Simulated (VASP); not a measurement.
Output of a VASP run:

File OSZICAR:
```
       N       E                     dE             d eps       ncg     rms          rms(c)
DAV:   1     0.194233824207E+03    0.19423E+03   -0.13576E+04  1044   0.193E+03
DAV:   2     0.104907777146E+02   -0.18374E+03   -0.18148E+03  1046   0.397E+02
DAV:   3    -0.716183246443E+01   -0.17653E+02   -0.17532E+02  1166   0.138E+02
DAV:   4    -0.770942141048E+01   -0.54759E+00   -0.54458E+00  1128   0.269E+01
DAV:   5    -0.772782897371E+01   -0.18408E-01   -0.18407E-01  1298   0.480E+00    0.291E+00
RMM:   6    -0.769656658091E+01    0.31262E-01   -0.23052E-02  1138   0.210E+00    0.173E+00
RMM:   7    -0.768146166501E+01    0.15105E-01   -0.51551E-02  1154   0.268E+00    0.166E-01
RMM:   8    -0.768346195088E+01   -0.20003E-02   -0.91182E-03  1107   0.105E+00    0.560E-02
RMM:   9    -0.768407428160E+01   -0.61233E-03   -0.34752E-03  1304   0.649E-01    0.584E-02
RMM:  10    -0.768418140402E+01   -0.10712E-03   -0.89679E-04  1402   0.285E-01    0.326E-02
RMM:  11    -0.768419038260E+01   -0.89786E-05   -0.96761E-05  1008   0.898E-02
   1 F= -.76841904E+01 E0= -.76838986E+01  d E =-.768419E+01
```

**OUTCAR**
```
------------------------ aborting loop because EDIFF is reached ----------------------------------------
  FORCE on cell =-STRESS in cart. coord.  units (eV):
  Direction    XX          YY          ZZ          XY          YZ          ZX
  --------------------------------------------------------------------------------------
  Total        0.0023709      0.0023709      0.0023709      0.0000000      0.0000000     -0.0000000
  in kB        0.0515394      0.0515394      0.0515394      0.0000000      0.0000000     -0.0000000
  external PRESSURE =       0.0515394 kB  Pullay stress =       0.0000000 kB
  volume of cell :       73.70
      direct lattice vectors                 reciprocal lattice vectors
     0.000000000  3.327736354  3.327736354    -0.150252288  0.150252288  0.150252288
     3.327736354  0.000000000  3.327736354     0.150252288 -0.150252288  0.150252288
     3.327736354  3.327736354  0.000000000     0.150252288  0.150252288 -0.150252288
 POSITION                                       TOTAL-FORCE (eV/Angst)
 -----------------------------------------------------------------------------------
      3.32774      3.32774      3.32774        -0.000000     -0.000000      0.000000
      4.99160      4.99160      4.99160         0.000000      0.000000     -0.000000
 -----------------------------------------------------------------------------------
    total drift:                               -0.000000      0.000000      0.000000
  FREE ENERGIE OF THE ION-ELECTRON SYSTEM (eV)
  ---------------------------------------------------
  free  energy   TOTEN  =        -7.6841903826 eV

  energy  without entropy=       -7.6836068352  energy(sigma->0) =       -7.68389861

 reached required accuracy - stopping structural energy minimisation
```
(Selected blocks of OUTCAR.)

### POSCAR
```
Sn
1
    0.0000000000     3.3277363535     3.3277363535
    3.3277363535     0.0000000000     3.3277363535
    3.3277363535     3.3277363535     0.0000000000
Sn
2
Direct
  0.5000000000   0.5000000000   0.5000000000
  0.7500000000   0.7500000000   0.7500000000
```

Q: Write an INCAR and KPOINTS that could have produced this output.

A: This is not unique; one that fits is the input of the run itself, PBE GGA, plane waves, VASP's PBE PAW potentials (set 64).

### INCAR
```
SYSTEM = Sn
PREC = Normal; ENCUT = 400; LREAL = F
LASPH = T
EDIFF = 1E-5; NELM = 100; NELMIN = 4
ALGO = Fast; LMAXMIX = 4
ISMEAR = 0; SIGMA = 0.05
GGA = PE
IBRION = 2; NSW = 20; ISIF = 2
EDIFFG = -0.03
LWAVE = F; LCHARG = F
```

### KPOINTS
```
Automatic mesh
0
Gamma
8 8 8
0 0 0
```

POTCAR, in this order: Sn_d (PBE.64 set). Program: vasp_std.

The compound is Sn in the diamond structure, grey tin, stable below 13 °C. It was relaxed first, which changed the volume by +8 %.
